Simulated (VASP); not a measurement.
# ScSi2 (P6/mmm) in VASP: further runs

ScSi2 is run at these levels: PBEsol; tasks: single point.

All numbers are computed with VASP 6.6.1; they aren't measurements. Logs are shortened: lines on timing, memory, paths and dates and some standing lists are left out, and cuts for length are marked.

### 1 The cell of the first run

Symmetry: P6/mmm, No. 191, hexagonal system. The conventional cell has a = 3.984 Å, b = 3.984 Å, c = 3.585 Å, α = 90.00°, β = 90.00°, γ = 120.00°. Within 3.8 Å of Sc (site symmetry 6/mmm) lie 12 Si at 2.92 Å and 2 Sc at 3.58 Å. Si (site symmetry -6m2) has 3 Si at 2.30 Å and 6 Sc at 2.92 Å within 3.0 Å.

### 2 Single point, PBEsol

Input file INCAR:

```
SYSTEM = ScSi2
PREC     = Accurate       ! precision mode
ENCUT    = 520            ! plane-wave cutoff, eV
EDIFF    = 1E-7           ! SCF threshold, eV
ISMEAR   = -1             ! smearing method
SIGMA    = 0.05           ! smearing width, eV
LREAL    = .False.        ! projectors in reciprocal space
LASPH    = .True.         ! aspherical terms in the spheres
NELM     = 100            ! most SCF steps
ALGO     = Normal         ! electronic algorithm
ISIF     = 2              ! what is computed and relaxed
LWAVE    = .False.        ! write WAVECAR
LCHARG   = .False.        ! write CHGCAR
GGA      = PS             ! functional
NBANDS   = 16             ! bands
```

Input file KPOINTS:

```
regular mesh
0
Gamma
  7 7 5
  0 0 0
```

Input file POSCAR:

```
ScSi2
1.0
    3.9844128151      0.0000000000      0.0000000000
   -1.9922064075      3.4506027170      0.0000000000
    0.0000000000      0.0000000000      3.5848960133
Sc Si
1 2
Direct
    0.0000000000      0.0000000000      0.0000000000
    0.3333333333      0.6666666667      0.5000000000
    0.6666666667      0.3333333333      0.5000000000
```

Potentials or basis: VASP PAW PBE potentials, release 64 (Sc_sv, Si).

Started as:

```bash
cat potpaw_PBE.64/Sc_sv/POTCAR potpaw_PBE.64/Si/POTCAR > POTCAR
mpirun -np 1 vasp_std > vasp.out
```

OUTCAR:

```text
SYSTEM = ScSi2
   PREC = Accurate
   ENCUT = 520
   EDIFF = 1E-7
   ISMEAR = -1
   LREAL = .False.
   LASPH = .True.
   NELM = 100
   ISIF = 2
   GGA = PS

 ion  position               nearest neighbor table
   1  0.000  0.000  0.000-   2 2.92   3 2.92   2 2.92   3 2.92   2 2.92   2 2.92   3 2.92   3 2.92
                             3 2.92   3 2.92   2 2.92   2 2.92
   2  0.333  0.667  0.500-   3 2.30   3 2.30   3 2.30   1 2.92   1 2.92   1 2.92   1 2.92   1 2.92
                             1 2.92
   3  0.667  0.333  0.500-   2 2.30   2 2.30   2 2.30   1 2.92   1 2.92   1 2.92   1 2.92   1 2.92
                             1 2.92

  LATTYP: Found a hexagonal cell.
 ALAT       =     3.9844128151
 C/A-ratio  =     0.8997300681

  Lattice vectors:

 A1 = (   3.9844128151,   0.0000000000,   0.0000000000)
 A2 = (  -1.9922064075,   3.4506027170,   0.0000000000)
 A3 = (   0.0000000000,   0.0000000000,   3.5848960133)

Analysis of symmetry for initial positions (statically):
=====================================================================
 Subroutine PRICEL returns:
 Original cell was already a primitive cell.

 Routine SETGRP: Setting up the symmetry group for a
 hexagonal supercell.

 Subroutine GETGRP returns: Found 24 space group operations
 (whereof 24 operations were pure point group operations)
 out of a pool of 24 trial point group operations.

The static configuration has the point symmetry D_6h.

Analysis of symmetry for dynamics (positions and initial velocities):
=====================================================================
 Subroutine PRICEL returns:
 Original cell was already a primitive cell.

 Routine SETGRP: Setting up the symmetry group for a
 hexagonal supercell.

 Subroutine GETGRP returns: Found 24 space group operations
 (whereof 24 operations were pure point group operations)
 out of a pool of 24 trial point group operations.

The dynamic configuration has the point symmetry D_6h.

 Subroutine INISYM returns: Found 24 space group operations
 (whereof 24 operations are pure point group operations),
 and found     1 'primitive' translations

----------------------------------------------------------------------------------------

                                     Primitive cell

  volume of cell :      49.2874

  direct lattice vectors                    reciprocal lattice vectors
     3.984412815  0.000000000  0.000000000     0.250978010  0.144902222  0.000000000
    -1.992206408  3.450602717  0.000000000     0.000000000  0.289804443  0.000000000
     0.000000000  0.000000000  3.584896013     0.000000000  0.000000000  0.278948119

  length of vectors
     3.984412815  3.984412815  3.584896013     0.289804443  0.289804443  0.278948119

  position of ions in fractional coordinates (direct lattice)
     0.000000000  0.000000000  0.000000000
     0.333333333  0.666666667  0.500000000
     0.666666667  0.333333333  0.500000000

  ion indices of the primitive-cell ions
   primitive index   ion index
                 1           1
                 2           2
                 3           3

----------------------------------------------------------------------------------------

 KPOINTS: regular mesh

Automatic generation of k-mesh.
 Grid dimensions read from file:
 generate k-points for:    7    7    5

 Generating k-lattice:

  Cartesian coordinates                     Fractional coordinates (reciprocal lattice)
     0.035854001  0.020700317  0.000000000     0.142857143  0.000000000  0.000000000
     0.000000000  0.041400635  0.000000000     0.000000000  0.142857143  0.000000000
     0.000000000  0.000000000  0.055789624     0.000000000  0.000000000  0.200000000

  Length of vectors
     0.041400635  0.041400635  0.055789624

  Shift w.r.t. Gamma in fractional coordinates (k-lattice)
     0.000000000  0.000000000  0.000000000

 Subroutine IBZKPT returns following result:
 ===========================================

 Found     24 irreducible k-points:

 Following reciprocal coordinates:
            Coordinates               Weight
  0.000000  0.000000  0.000000      1.000000
  0.142857  0.000000  0.000000      6.000000
  0.285714  0.000000  0.000000      6.000000
  0.428571  0.000000  0.000000      6.000000
  0.142857  0.142857  0.000000      6.000000
  0.285714  0.142857  0.000000     12.000000
[... 16 lines left out ...]
  0.428571  0.142857  0.400000     12.000000
  0.285714  0.285714  0.400000     12.000000
   k-points           NKPTS =     24   k-points in BZ     NKDIM =     24   number of bands    NBANDS=     16
   number of dos      NEDOS =    301   number of ions     NIONS =      3
   total plane-waves  NPLWV =  25200
   dimension x,y,z NGX =    30 NGY =   30 NGZ =   28
   dimension x,y,z NGXF=    60 NGYF=   60 NGZF=   56
   ions per type =               1   2
   NGX,Y,Z   is equivalent  to a cutoff of  12.52, 12.52, 12.98 a.u.
   NGXF,Y,Z  is equivalent  to a cutoff of  25.03, 25.03, 25.97 a.u.
 SYSTEM =  ScSi2
   PREC   = accura    normal or accurate (medium, high low for compatibility)
   ISTART =      0    job   : 0-new  1-cont  2-samecut
   ICHARG =      2    charge: 1-file 2-atom 10-const
   ISPIN  =      1    spin polarized calculation?
   LNONCOLLINEAR =      F non collinear calculations
   LSORBIT =      F    spin-orbit coupling
   LASPH  =      T    aspherical Exc in radial PAW
   ENCUT  =  520.0 eV  38.22 Ry    6.18 a.u.   7.41  7.41  6.67*2*pi/ulx,y,z
   NELM   =    100;   NELMIN=  2; NELMDL= -5     # of ELM steps
   EDIFF  = 0.1E-06   stopping-criterion for ELM
   LREAL  =      F    real-space projection
   EDIFFG = 0.1E-05   stopping-criterion for IOM
   NSW    =      0    number of steps for IOM
   IBRION =     -1    ionic relax: 0-MD 1-quasi-New 2-CG
   NFREE  =      0    steps in history (QN), initial steepest desc. (CG)
   ISIF   =      2    stress and relaxation
   ISYM   =      2    0-nonsym 1-usesym 2-fastsym
   POTIM  = 0.5000    time-step for ionic-motion
   TEBEG  =    0.0;   TEEND  =   0.0 temperature during run
   PSTRESS=    0.0 pullay stress
   NELECT =      19.0000    total number of electrons
   NUPDOWN=      -1.0000    fix difference up-down
   EMIN   =  10.00;   EMAX   =-10.00  energy-range for DOS
   EFERMI =   0.00;   METHOD = LEGACY
   ISMEAR =    -1;   SIGMA  =   0.05  broadening in eV -4-tet -1-fermi 0-gaus
   EFERMI_NEDOS =   21; number of points for ismear=-14 and -15
   IALGO  =     38    algorithm
   IMIX   =      4    mixing-type and parameters
     AMIX     =   0.40;   BMIX     =  1.00
     AMIX_MAG =   1.60;   BMIX_MAG =  1.00
  volume/ion in A,a.u.               =      16.43       110.87
  Fermi-wavevector in a.u.,A,eV,Ry     =   1.191464  2.251540 19.314631  1.419585
  Thomas-Fermi vector in A             =   2.327525
   LORBIT       =      0    0 simple, 1 ext, 2 COOP (PROOUT), +10 PAW based schemes
   GGA     = PS    functional components
   LHFCALC =     F    Hartree Fock is set to
   AEXX    =    0.0000 exact exchange contribution
   IVDW    =     0    specifies the selected vdW correction
   LEPSILON=     F    determine dielectric tensor
   LRPA    =     F    only Hartree local field effects (RPA)
 non-spin polarized calculation
  energy-cutoff  :      520.00
  volume of cell :       49.29
 maximum number of plane-waves:      1339
 NGX is ok and might be reduce to    30
   NGX = 15   NGY = 15   NGZ = 13

 number of electron      18.9999997 magnetization

 Free energy of the ion-electron system (eV)
  ---------------------------------------------------
  ext. energy  EPLUGINS =         0.00000000
  ---------------------------------------------------
  free energy    TOTEN  =       -19.43817107 eV

  energy without entropy =      -19.41790946  energy(sigma->0) =      -19.42804027

 E-fermi :   8.1190     XC(G=0): -10.9871

 val. band max:        8.1137069094   @ k =   0.2857   0.1429   0.2000
 cond. band min:       8.1331418903   @ k =   0.2857   0.2857   0.0000
 fundamental gap:      0.0194349809
 Fermi energy:         8.1189985720

 k-point     1 :       0.0000    0.0000    0.0000
  band No.  band energies     occupation
      1     -41.3164      2.00000
      2     -20.0735      2.00000
      3     -20.0735      2.00000
      4     -20.0252      2.00000
      5      -4.6748      2.00000
      6       4.3745      2.00000
[... 8 lines left out ...]
     15      11.2164      0.00000
     16      11.2164      0.00000

 k-point     2 :       0.1429    0.0000    0.0000
  band No.  band energies     occupation
      1     -41.3157      2.00000
      2     -20.0846      2.00000
      3     -20.0760      2.00000
      4     -20.0238      2.00000
      5      -4.4250      2.00000
      6       3.0176      2.00000
[... 8 lines left out ...]
     15      11.3163      0.00000
     16      11.6656      0.00000

 k-point     3 :       0.2857    0.0000    0.0000
  band No.  band energies     occupation
      1     -41.3142      2.00000
      2     -20.1095      2.00000
      3     -20.0817      2.00000
      4     -20.0207      2.00000
      5      -3.7012      2.00000
      6       1.0436      2.00000
[... 8 lines left out ...]
     15      11.7116      0.00000
     16      12.9071      0.00000

 k-point     4 :       0.4286    0.0000    0.0000
  band No.  band energies     occupation
      1     -41.3130      2.00000
      2     -20.1293      2.00000
      3     -20.0863      2.00000
      4     -20.0183      2.00000
      5      -2.6276      2.00000
      6      -0.6889      2.00000
[... 8 lines left out ...]
     15      12.0015      0.00000
     16      13.2649      0.00000

 k-point     5 :       0.1429    0.1429    0.0000
  band No.  band energies     occupation
      1     -41.3146      2.00000
      2     -20.1010      2.00000
      3     -20.0818      2.00000
      4     -20.0216      2.00000
      5      -3.9378      2.00000
      6       1.6986      2.00000
[... 8 lines left out ...]
     15      11.4841      0.00000
     16      12.3996      0.00000

 k-point     6 :       0.2857    0.1429    0.0000
  band No.  band energies     occupation
      1     -41.3133      2.00000
      2     -20.1201      2.00000
      3     -20.0902      2.00000
      4     -20.0189      2.00000
      5      -3.0213      2.00000
      6       0.1007      2.00000
[... 8 lines left out ...]
     15      12.3490      0.00000
     16      12.8321      0.00000
[... 267 lines left out ...]
 k-point    21 :       0.1429    0.1429    0.4000
  band No.  band energies     occupation
      1     -41.3081      2.00000
      2     -20.1222      2.00000
      3     -20.0870      2.00000
      4     -20.0703      2.00000
      5      -3.0146      2.00000
      6       2.4381      2.00000
[... 8 lines left out ...]
     15      11.7502      0.00000
     16      12.3177      0.00000

 k-point    22 :       0.2857    0.1429    0.4000
  band No.  band energies     occupation
      1     -41.3069      2.00000
      2     -20.1163      2.00000
      3     -20.1038      2.00000
      4     -20.0778      2.00000
      5      -2.3098      2.00000
      6       0.8139      2.00000
[... 8 lines left out ...]
     15      11.8232      0.00000
     16      12.0804      0.00000

 k-point    23 :       0.4286    0.1429    0.4000
  band No.  band energies     occupation
      1     -41.3063      2.00000
      2     -20.1136      2.00000
      3     -20.1113      2.00000
      4     -20.0813      2.00000
      5      -1.6976      2.00000
      6      -0.1403      2.00000
[... 8 lines left out ...]
     15      11.2943      0.00000
     16      12.0443      0.00000

 k-point    24 :       0.2857    0.2857    0.4000
  band No.  band energies     occupation
      1     -41.3062      2.00000
      2     -20.1130      2.00000
      3     -20.1043      2.00000
      4     -20.0910      2.00000
      5      -1.4908      2.00000
      6      -0.2869      2.00000
[... 8 lines left out ...]
     15      11.1465      0.00000
     16      12.2043      0.00000

------------------------ aborting loop because EDIFF is reached ----------------------------------------

  FORCE on cell =-STRESS in cart. coord.  units (eV):
  Direction    XX          YY          ZZ          XY          YZ          ZX
  --------------------------------------------------------------------------------------
  -------------------------------------------------------------------------------------
  Total        0.0557846      0.0557846      0.0580892      0.0000000      0.0000000      0.0000000
  in kB        1.8133822      1.8133822      1.8882967      0.0000000      0.0000000      0.0000000
  external PRESSURE =       1.8383537 kB  Pullay stress =       0.0000000 kB

 VOLUME and BASIS-vectors are now :
 -----------------------------------------------------------------------------
  energy-cutoff  :      520.00
  volume of cell :       49.29
      direct lattice vectors                 reciprocal lattice vectors
     3.984412815  0.000000000  0.000000000     0.250978010  0.144902222  0.000000000
    -1.992206408  3.450602717  0.000000000     0.000000000  0.289804443  0.000000000
     0.000000000  0.000000000  3.584896013     0.000000000  0.000000000  0.278948119

 POSITION                                       TOTAL-FORCE (eV/Angst)
 -----------------------------------------------------------------------------------
      0.00000      0.00000      0.00000        -0.000000      0.000000      0.000000
     -0.00000      2.30040      1.79245        -0.000000      0.000000      0.000000
      1.99221      1.15020      1.79245         0.000000     -0.000000     -0.000000
 -----------------------------------------------------------------------------------
    total drift:                                0.000000     -0.000000      0.000000

  FREE ENERGIE OF THE ION-ELECTRON SYSTEM (eV)
  ---------------------------------------------------
  free  energy   TOTEN  =       -19.4381710738 eV

  energy  without entropy=      -19.4179094634  energy(sigma->0) =      -19.42804027
```

It took 10 s on 1 thread of Intel Xeon 6975P-C (Granite Rapids), shared host; peak memory 0.17 GiB.

What came out:

- Free energy: -19.4382 eV
- Pressure: 0.2 GPa
- Band gap on the k mesh: zero (an odd number of electrons rules out a gap without spin polarisation)

Levels at points of the mesh, in eV from the Fermi level:
```csv
k point,band 7,band 8,band 9,band 10,band 11,band 12
"(0.00, 0.00, 0.00)",-3.74,-1.65,-1.29,-1.07,0.62,0.62
```

Caveat: the PAW data sets were made with another functional, which shifts forces and pressure a little.

### 3 Single point, PBEsol

This run uses another cell than the first one, of 16.26 Å³/atom.

Input file INCAR:

```
SYSTEM = ScSi2
  PREC = Accurate
  ENCUT = 520
  EDIFF = 1E-6
  ISMEAR = -1
  SIGMA = 0.05
  LREAL = .False.
  LASPH = .True.
  NELM = 60
  ALGO = Normal
  ISIF = 2
  LWAVE = .False.
  LCHARG = .False.
  GGA = PS
  NBANDS = 16
```

Input file KPOINTS:

```
regular mesh
0
Gamma
  6 6 6
  0 0 0
```

Input file POSCAR:

```
ScSi2
1.0
    3.9710869202      0.0000000000      0.0000000000
   -1.9855434601      3.4390621535      0.0000000000
    0.0000000000      0.0000000000      3.5729063050
Sc Si
1 2
Direct
    0.0000000000      0.0000000000      0.0000000000
    0.3333333333      0.6666666667      0.5000000000
    0.6666666667      0.3333333333      0.5000000000
```

Potentials or basis: VASP PAW PBE potentials, release 64 (Sc_sv, Si).

Started as:

```bash
cat potpaw_PBE.64/Sc_sv/POTCAR potpaw_PBE.64/Si/POTCAR > POTCAR
mpirun -np 1 vasp_std > vasp.out
```

Run time: 11 s. Hardware: 1 thread of Intel Xeon 6975P-C (Granite Rapids), shared host; peak memory 0.17 GiB.

It converged, with:

```
Free energy            : -19.4497 eV
Pressure               : 1.5 GPa
Band gap on the k mesh : zero (an odd number of electrons rules out a gap without spin polarisation)
```

Stress tensor (GPa, compression positive):
```
 2.31  0.00  0.00
 0.00  2.31  0.00
 0.00  0.00 -0.18
```

Levels at points of the mesh, in eV from the Fermi level:
```
           k point  band 8  band 9  band 10  band 11  band 12  band 13
(0.00, 0.00, 0.00)   -1.75   -1.41    -1.11     0.54     0.54     1.67
(0.50, 0.00, 0.00)   -2.98   -1.81     1.12     1.61     1.68     1.91
(0.00, 0.00, 0.50)   -2.57   -1.57    -1.57     0.05     0.05     0.67
(0.50, 0.00, 0.50)   -4.32   -3.82    -0.49     2.09     2.32     3.01
```

Caveat: the PAW data sets were made with another functional, which shifts forces and pressure a little.
